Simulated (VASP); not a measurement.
```
CELL_PARAMETERS angstrom
      2.07000    -3.58534     0.00000
      2.07000     3.58534     0.00000
      0.00000     0.00000     6.72000
ATOMIC_POSITIONS crystal
  Cd 0.66667 0.33333 0.50000
  Cd 0.33333 0.66667 0.00000
  S  0.66667 0.33333 0.87700
  S  0.33333 0.66667 0.37700
```

The base run (VASP): PBE GGA, plane waves, VASP's PBE PAW potentials (set 64). Run with 400 eV cut-off, 7×7×4 Γ-centred mesh, Gaussian smearing of 0.050 eV, potentials Cd S.

One setting is varied; ΔE counts from the base run. The base run took about 20 core-seconds. The timings are rough (shared machines, no repeats); factors under 2 mean little.

Pressures at a finite cut-off, here 400 eV, hold a Pulay part, which wasn't tested here.

```tsv
setting	cost over the base run	electronic steps	ΔE (meV/atom)	pressure (GPa)
KPOINTS 3×3×2 Monkhorst-Pack mesh	about 1/3	14	36.5	2.91
KPOINTS 4×4×2 Monkhorst-Pack mesh	about 1/2	14	-2.5	2.47
base run	reference	14	0.0	2.48
KPOINTS 9×9×5 Monkhorst-Pack mesh	within a factor of 2	14	-0.2	2.48
KPOINTS 8×8×5 Monkhorst-Pack mesh	___	14	-0.2	2.48
```

Problem. Fill in the missing entries.

Solution. 
- KPOINTS 8×8×5 Monkhorst-Pack mesh, cost over the base run: about 2 times

Left out are runs that failed, have no time on record or changed the cell.

The compound is CdS in the wurtzite structure. The cell was not relaxed at this level.
